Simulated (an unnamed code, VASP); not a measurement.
# CuF in VASP and in the unnamed code

INCAR

```
SYSTEM = CuF
PREC = Accurate
ENCUT = 520
EDIFF = 1E-6
ISMEAR = -1
SIGMA = 0.02
LREAL = .FALSE.
LASPH = .TRUE.
NELM = 100
ALGO = Fast
ISIF = 2
LWAVE = .FALSE.
LCHARG = .FALSE.
GGA = PE
NBANDS = 16
```

The input KPOINTS:

```
regular mesh
0
G
  6 6 6
  0 0 0
```

The input POSCAR:

```
CuF
1.0
    2.7384616615      0.0000000000      0.0000000000
    0.0000000000      2.7384616615      0.0000000000
    0.0000000000      0.0000000000      2.7384616615
Cu F
1 1
Direct
    0.0000000000      0.0000000000      0.0000000000
    0.5000000000      0.5000000000      0.5000000000
```

Input for the unnamed code:

```yaml
crystal:
  lattice:
    - [2.7384616615, 0.0, 0.0]
    - [0.0, 2.7384616615, 0.0]
    - [0.0, 0.0, 2.7384616615]
  atoms:
    - { symbol: Cu, position: [0.0, 0.0, 0.0] }
    - { symbol: F, position: [0.5, 0.5, 0.5] }
kpoints:
  mp_grid: { grid: [6, 6, 6] }
hamiltonian:
  xc: pbe
scf:
  occupations: { method: fermi_dirac, width: 0.02 }
  n_extra_bands: 4
output:
  forces: true
  stress: true
  eigenvalues: true
```

The cell was built by a generator and needn't be a form met in nature.

Alike in both runs: task single point; functional PBE; k mesh 6 × 6 × 6; occupations fermi-dirac, width 0.02 eV; no spin polarisation.

```csv
,VASP,unnamed code
version,VASP 6.6.1,unnamed code
potentials or method,"VASP PAW PBE potentials, release 64 (Cu, F)","plane waves, PAW"
plane-wave cutoff (eV),520,420
valence electrons in the cell,18,26
```

The unnamed code gave:

- pressure (GPa): 6.7

Q: Estimate VASP's values.

A: Pressure (GPa): 6.6.

The functional is the same, so the differences come from potentials, cutoffs and numerics. The two sets of potentials don't hold the same shells in valence.

Caveats: the k mesh is coarse (spacing up to 0.38 Å⁻¹), so the values aren't converged; the run has no spin polarisation; semilocal functionals often make such compounds metallic where correlation or magnetic order opens a gap, which also shifts bond lengths. With open d or f shells a metallic result of PBE can be an artefact of self-interaction; +U or a hybrid may open a gap.

Cost of the runs:

|  | VASP | unnamed code |
| --- | --- | --- |
| wall time | not given | 0.97 s |
| run on | 1 core | 4 threads |
| processor | Intel Xeon 6975P-C (Granite Rapids) | not recorded |
| launch command | `mpirun -np 1 vasp_std > vasp.out` | `dft run input.yaml --threads 4 --pin off --max-ram 3686MiB --backend cpu --events-out ev --progress --plain --runs-dir out` |

Each time is that of a single run on a host shared with other jobs, which can slow it. A run may also have computed things that aren't shown. The unnamed code was a development build.
